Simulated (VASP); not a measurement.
The cell holds one PtSe2 (1T layered) monolayer, with vacuum along c. Ionisation potential and electron affinity count from the cell's own band edges, surface states included.

Data:

```xyz
3
Lattice="3.7058 0.0000 0.0000 -1.8529 3.2093 0.0000 0.0000 0.0000 21.2189" Properties=species:S:1:pos:R:3 pbc="T T T"
Se     1.8529     1.0698     9.2921
Se     0.0000     2.1395    11.9269
Pt     3.7058     0.0000    10.6095
```

These are r2SCAN meta-GGA, VASP's PBE PAW potentials (set 64) (plane waves; VASP) values and carry that method's errors. No dispersion correction was added, so the long-range van der Waals attraction between layers is missing and the energy to cut the sheet from the bulk comes out too low. Numerical set-up: 400 eV cut-off, 12×12×1 Γ-centred mesh, Gaussian smearing of 0.050 eV, potentials Se Pt.

Problem. Predict its energy to cut it from the bulk, per area, ionisation potential, electron affinity.

Solution. 
| Quantity | Value |
|---|---|
| energy to cut it from the bulk, per area | 4.6 meV/Å² |
| ionisation potential | 5.97 eV |
| electron affinity | 4.36 eV |

The cell is a sheet with vacuum, built from PtSe2 (1T layered).
